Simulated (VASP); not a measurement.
VASP runs on Mg2Sn (antifluorite) share one base input (PBE GGA, plane waves, VASP's PBE PAW potentials (set 64)) and change the settings named in each case.

POSCAR:
```
Mg2Sn
3.44760
  0.0000000000   1.0000000000   1.0000000000
  1.0000000000   0.0000000000   1.0000000000
  1.0000000000   1.0000000000   0.0000000000
Mg Sn
2 1
Cart
  0.5000000000   0.5000000000   0.5000000000
  1.5000000000   1.5000000000   1.5000000000
  0.0000000000   0.0000000000   0.0000000000
```

### KPOINTS
```
Automatic mesh
0
Gamma
5 5 5
0 0 0
```

**INCAR**
```
! general
SYSTEM  = Mg2Sn
PREC    = Accurate
ENCUT   = 400   ! plane-wave cut-off (eV)
LREAL   = .False.   ! projection in real space or not
LASPH   = .True.

! electronic loop
EDIFF   = 1E-6   ! SCF stop (eV)
NELM    = 100   ! most electronic steps
ALGO    = Normal
LMAXMIX = 4   ! l cut-off of mixed one-centre charges

! smearing
ISMEAR  = 0
SIGMA   = 0.05

! functional
GGA     = PE   ! PBE

! ions
ISIF    = 2   ! forces and stress, cell fixed

! output
LWAVE   = .False.
LCHARG  = .False.
```

POTCAR, in this order: Mg Sn_d (PBE.64 set). Program: vasp_std.

| change | pressure (GPa) | electronic steps |
|---|---|---|
| base run | -1.40 | 13 |
| NBANDS = 10 | -1.42 | 13 |
| NBANDS = 11 | -1.41 | 13 |
| NBANDS = 17 | -1.45 | 14 |
| NBANDS = 26 | -1.47 | 13 |

The compound is Mg2Sn in the antifluorite structure. The cell was not relaxed at this level. The free energy agrees within 1E-6 eV in all five runs, so the added bands are empty and don't change the ground state. The spread in pressure is numerical, from a density not fully converged at this EDIFF, and not an effect of the empty bands on the crystal.
